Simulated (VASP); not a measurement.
Computed with PBE GGA, VASP's PBE PAW potentials (set 64) (plane waves; VASP).

The input files of a VASP run:

File POSCAR:
```
Cs(211) slab
1.0
  5.3256885187   0.0000000000   0.0000000000
  0.0000000000   8.6968131441   0.0000000000
  0.0000000000   0.0000000000  30.1852279396
Cs
6
Direct
  0.6666670000   0.7500000000   0.2920710000
  0.0000000000   0.2500000000   0.3752430000
  0.3333330000   0.7500000000   0.4584140000
  0.6666670000   0.2500000000   0.5415860000
  1.0000000000   0.7500000000   0.6247570000
  0.3333330000   0.2500000000   0.7079290000
```

**INCAR**
```
SYSTEM = Cs(211) slab
PREC = Normal
ENCUT = 400
EDIFF = 1E-5
NELM = 100
ALGO = Normal
LREAL = .FALSE.
LASPH = .TRUE.
ISMEAR = 1
SIGMA = 0.1
GGA = PE
LMAXMIX = 4
LWAVE = .TRUE.
LCHARG = .FALSE.
NELMIN = 4
LDIPOL = .TRUE.
IDIPOL = 3
DIPOL = 0.5 0.5 0.5
IBRION = 2
ISIF = 2
NSW = 50
EDIFFG = -0.03
```

File KPOINTS:
```
Regular mesh
0
gamma
  5 4 1
```

POTCAR, in this order: Cs_sv (PBE.64 set). Program: vasp_std.

Problem. What will the output report for the number of irreducible k-points (NKPTS), largest plane-wave count, number of space-group operations, FFT grid (NGX, NGY, NGZ)?

Solution. 
```
Quantity                                       Result
--------------------------------------  -------------
number of irreducible k-points (NKPTS)              9
largest plane-wave count                        25503
number of space-group operations                    4
FFT grid (NGX, NGY, NGZ)                28 × 48 × 150
```

The cell is a thin slab with vacuum, built from Cs (bcc): (211) face.
